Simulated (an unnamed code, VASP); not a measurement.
# Cross-check of Pd2Au (Pd-Au-Pd stack, (100) layers) between VASP and the unnamed code, part 2 of 2

Wanted: the spread between two codes on one cell, functional and k mesh. Of the first pair: The structure shown is the start of the unnamed-code relaxation below; VASP solves that cell, so the two are compared at the walk's first step.

VASP 6.6.1 and the unnamed code.

So far. Step 3 (VASP: single point, PBE, start cell, pair 1): The run ends at a pressure of -1.76 GPa, with forces up to 0.32 eV/Å.

## 6. VASP: single point, PBE, relaxed cell, pair 2

Level of this step: PBE; plane waves and PAW (Pd, Au) (VASP).

The same cell, functional, mesh and smearing now go to VASP, with its own data sets.

Input file INCAR:

```
SYSTEM = Pd2Au
PREC = Accurate
ENCUT = 400
EDIFF = 1E-06
NELM = 120
ISMEAR = 0
SIGMA = 0.1
LREAL = .FALSE.
ALGO = Normal
GGA = PE
NBANDS = 21
LASPH = .TRUE.
LORBIT = 11
LWAVE = .FALSE.
LCHARG = .FALSE.
ISIF = 2
LDIPOL = .TRUE.
IDIPOL = 3
DIPOL = 0.5 0.5 0.236
LVHAR = .TRUE.
GGA_COMPAT = .FALSE.
NELMDL = -8
KPAR = 2
```

Input file POSCAR:

```
Pd2Au
1.0
    2.7319826395      0.0000000000      0.0000000000
    0.0000000000      2.7319826395      0.0000000000
    0.0000000000      0.0000000000     31.9599997232
Pd Au
2 1
Direct
    0.0000000000      0.0000000000      0.1692426017
    0.0000000000      0.0000000000      0.3025972022
    0.5000000000      0.5000000000      0.2359199019
```

Input file KPOINTS:

```
Automatic mesh
0
Gamma
10 10 1
0 0 0
```

PAW data sets: Pd and Au (PBE family, release 64).

The run is started by

```sh
> mpirun -np 2 vasp_std
```

Numbers of over 12 decimals in the logs are rounded to 6 here.

The program printed:

```text
[... set-up lines as in an earlier step ...]
 entering main loop
       N       E                     dE             d eps       ncg     rms          rms(c)
DAV:   1     0.190410693572E+03    0.19041E+03   -0.10187E+04   898   0.913E+02
DAV:   2    -0.324762447008E+01   -0.19366E+03   -0.18384E+03  1260   0.210E+02
DAV:   3    -0.130965667146E+02   -0.98489E+01   -0.92937E+01  1028   0.521E+01
DAV:   4    -0.132664160321E+02   -0.16985E+00   -0.16545E+00  1102   0.726E+00
[...]
DAV:  24    -0.123072496998E+02   -0.45824E-05   -0.22406E-07   623   0.892E-04    0.989E-05
DAV:  25    -0.123072514113E+02   -0.17115E-05   -0.47297E-08   656   0.539E-04    0.876E-05
DAV:  26    -0.123072521284E+02   -0.71709E-06   -0.12897E-08   616   0.311E-04
   1 F= -.12307252E+02 E0= -.12300747E+02  d E =-.130110E-01
```

From OUTCAR (step 6):

```text
  Total       -0.1543381     -0.1543381     -0.1438262      0.0000000      0.0000000      0.0000000
  in kB       -1.0366234     -1.0366234     -0.9660196      0.0000000      0.0000000      0.0000000
  external PRESSURE =      -1.0130888 kB  Pullay stress =       0.0000000 kB

 POSITION                                       TOTAL-FORCE (eV/Angst)
 -----------------------------------------------------------------------------------
      0.00000      0.00000      5.40899         0.000000     -0.000000      0.005789
      0.00000      0.00000      9.67101        -0.000000      0.000000     -0.005789
      1.36599      1.36599      7.54000        -0.000000      0.000000      0.000000
 -----------------------------------------------------------------------------------
    total drift:                                0.000000      0.000000     -0.000001

  FREE ENERGIE OF THE ION-ELECTRON SYSTEM (eV)
  ---------------------------------------------------
  free  energy   TOTEN  =       -12.3072521284 eV

  energy  without entropy=      -12.2942410789  energy(sigma->0) =      -12.30074660

[... 1 part as in an earlier step ...]

[... 2 further parts left out ...]
[key lines of the parts left out:]
E-fermi :  -2.3056
```

The run ends at a pressure of -0.10 GPa, with forces up to 0.0058 eV/Å.

## 7. Side by side

What differs besides the data sets and the points named for the pairs above, as far as they apply: the data sets hold 55 valence electrons in the unnamed code (on its default PAW (the set named soft_2) files) and 31 in VASP. Total energies have different zeros and are not compared.

The largest component of a force difference here is 6 meV/Å. Where the cell holds vacuum, a pressure given here is an average over it and none of the material.

## 8. The unnamed code: relaxation, PBE

The two programs are compared at the cell with which this relaxation starts, whose forces are those of its first step.

The structure compared here is the start of the unnamed-code relaxation; VASP solves that cell, so the two are compared at the walk's first step.

Input file input.yaml:

```yaml
crystal:
  lattice:
    - [2.7319826395, 0.0, 0.0]
    - [0.0, 2.7319826395, 0.0]
    - [0.0, 0.0, 31.9599997232]
  atoms:
    - { symbol: Pd, position: [0.0, 0.0, 0.1692426017] }
    - { symbol: Au, position: [0.5, 0.5, 0.2359199019] }
    - { symbol: Pd, position: [0.0, 0.0, 0.3025972022] }
  periodic: [true, true, false]
kpoints:
  mp_grid: { grid: [9, 9, 1] }
hamiltonian:
  xc: pbe
scf:
  occupations: { method: methfessel_paxton, width: 0.2 }
output:
  forces: true
  stress: true
  eigenvalues: true
  write_density: true
  write_potential: true
  elf: true
  volumetric_format: npy
relax:
  adjacent_minimum: "off"
  f_tol: 0.001
  max_steps: 60
  cell: { stress_2d_tol: 0.002 }
```

The run is started by

```sh
> dft run input.yaml --threads 4 --pin off --max-ram 16384MiB --backend cpu --events-out ev --progress --plain --runs-dir out
```

The program printed:

```text
[...]
Crystal: 3 atoms, lattice volume = 238.541 Å³
Basis set: ecut = 420 eV, 4743 PW (Γ), exchange–correlation on 40×40×432 points (8 copies of the dense FFT grid, shifted against one another)
Bands: 33, of which v1, the nominal top of the filled ones, is band 28 counted from 1 (27 counted from 0)
Symmetry: 16 space group operations
[...]
k-points: 15 of 81
[...]
k-point 14: bands = [... 24 lower, -5.4087, -4.4902, -4.4255, -1.6869, -0.1909, 1.5562, 2.5016, 3.0879, ... 1 higher]
--- Relaxed structure (6 steps of the walk, 6 accepted, 2 SCFs on fresh bases) ---
[...]
cell:  # Å, volume = 239.9741 Å³
    - [2.740178, 0, 0]
    - [0, 2.740178, 0]
    - [0, 0, 31.9599997232]
  atoms:
    - { symbol: Pd, position: [0, 0, 0.169855] }
    - { symbol: Au, position: [0.5, 0.5, 0.235920] }
    - { symbol: Pd, position: [0, 0, 0.301985] }
[key lines of the parts left out:]
SCF converged after 13 iterations
Free energy (F): -27093.663531 eV
Fermi energy:    -5.148699 eV
P = ½ c Tr σ = -0.0001 N/m
```

Wall time 22 s (4 threads of Arm Neoverse V1, shared host); peak memory 0.62 GiB.

## 9. VASP: single point, PBE, start cell, pair 3

The same cell, functional, mesh and smearing now go to VASP, with its own data sets.

INCAR, as its differences from that of step 6:

```diff
@@ -5,4 +5,4 @@
 NELM = 120
-ISMEAR = 0
-SIGMA = 0.1
+ISMEAR = 1
+SIGMA = 0.2
 LREAL = .FALSE.
```

Input file POSCAR:

```
Pd2Au
1.0
    2.7319830000      0.0000000000      0.0000000000
    0.0000000000      2.7319830000      0.0000000000
    0.0000000000      0.0000000000     31.9600000000
Pd Au
2 1
Direct
    0.0000000000      0.0000000000      0.1692426158
    0.0000000000      0.0000000000      0.3025971840
    0.4999998170      0.4999998170      0.2359198999
```

Input file KPOINTS:

```
Automatic mesh
0
Gamma
9 9 1
0 0 0
```

The run is started by

```sh
> mpirun -np 2 vasp_std
```

The program printed:

```text
[... set-up lines as in an earlier step ...]
 entering main loop
       N       E                     dE             d eps       ncg     rms          rms(c)
DAV:   1     0.191700448980E+03    0.19170E+03   -0.10181E+04   646   0.915E+02
DAV:   2    -0.256671874502E+01   -0.19427E+03   -0.18349E+03   909   0.208E+02
DAV:   3    -0.130789399319E+02   -0.10512E+02   -0.96429E+01   762   0.524E+01
DAV:   4    -0.132663039217E+02   -0.18736E+00   -0.18297E+00   769   0.747E+00
[...]
DAV:  24    -0.122979271069E+02   -0.34836E-05   -0.12205E-07   450   0.105E-03    0.158E-04
DAV:  25    -0.122979290383E+02   -0.19314E-05   -0.52512E-08   460   0.627E-04    0.115E-04
DAV:  26    -0.122979295419E+02   -0.50368E-06   -0.17417E-08   480   0.467E-04
   1 F= -.12297930E+02 E0= -.12297105E+02  d E =-.247304E-02
```

From OUTCAR (step 9):

```text
  Total       -0.1034912     -0.1034912     -0.3591250      0.0000000      0.0000000      0.0000000
  in kB       -0.6951062     -0.6951062     -2.4120899      0.0000000      0.0000000      0.0000000
  external PRESSURE =      -1.2674341 kB  Pullay stress =       0.0000000 kB

 POSITION                                       TOTAL-FORCE (eV/Angst)
 -----------------------------------------------------------------------------------
      0.00000      0.00000      5.40899         0.000000      0.000000      0.056141
      0.00000      0.00000      9.67101         0.000000      0.000000     -0.056141
      1.36599      1.36599      7.54000         0.000000     -0.000000      0.000000
 -----------------------------------------------------------------------------------
    total drift:                                0.000134      0.000134      0.000003

  FREE ENERGIE OF THE ION-ELECTRON SYSTEM (eV)
  ---------------------------------------------------
  free  energy   TOTEN  =       -12.2979295419 eV

  energy  without entropy=      -12.2954564979  energy(sigma->0) =      -12.29710519

[... 3 further parts left out ...]
[key lines of the parts left out:]
E-fermi :  -2.3257
```

The run ends at a pressure of -0.13 GPa, with forces up to 0.056 eV/Å.

## 10. Side by side

What differs besides the data sets and the points named for the pairs above, as far as they apply: the data sets hold 55 valence electrons in the unnamed code (on its default PAW (the set named soft_2) files) and 31 in VASP. Total energies have different zeros and are not compared.

Forces (eV/Å; atoms numbered as in POSCAR):

```csv
atom,"unnamed code x, y, z","VASP x, y, z"
Pd1,"0.000, 0.000, 0.050","0.000, 0.000, 0.056"
Pd2,"0.000, 0.000, -0.050","0.000, 0.000, -0.056"
Au3,"0.000, 0.000, 0.000","0.000, 0.000, 0.000"
```

The forces differ by 2.9 meV/Å r.m.s., which is 11.0 % of the r.m.s. force of 0.026 eV/Å (both taken over all components). Where the cell holds vacuum, a pressure given here is an average over it and none of the material.

## 11. Summary of results

```json
{"r.m.s. force difference (single point, PBE, start cell, pair 1)": "2.9 meV/Å", "r.m.s. force difference (single point, PBE, relaxed cell, pair 2)": "2.9 meV/Å", "r.m.s. force difference (single point, PBE, start cell, pair 3)": "2.9 meV/Å"}
```

**Reading.** The r.m.s. force difference is 2.9 meV/Å (single point, PBE, start cell, pair 3), within the 12 meV/Å picked in this series as the mark of a large difference. The data sets hold unlike numbers of valence electrons (55 in the unnamed code and 31 in VASP), so part of the differences may come from the potentials. 1 further pair of this series is not shown here. Such differences can come from data sets, numerical settings and the points named under the comparisons, not from the functional's error against experiment.

[Lines on the potential files, build, host, timing and source positions are cut from VASP's logs without a mark.]

[Logs are printed without paths, hosts, clocks, repeated set-up lines and the standing remarks that a program may print on its own settings, such as how far it seeks lower states.]

[Hosts, paths, dates, database ids (printed as entryN), source tags and the programs' standing remarks are cut or masked in the printed files.]

[VASP runs that did not converge can be left out without a line of their own.]
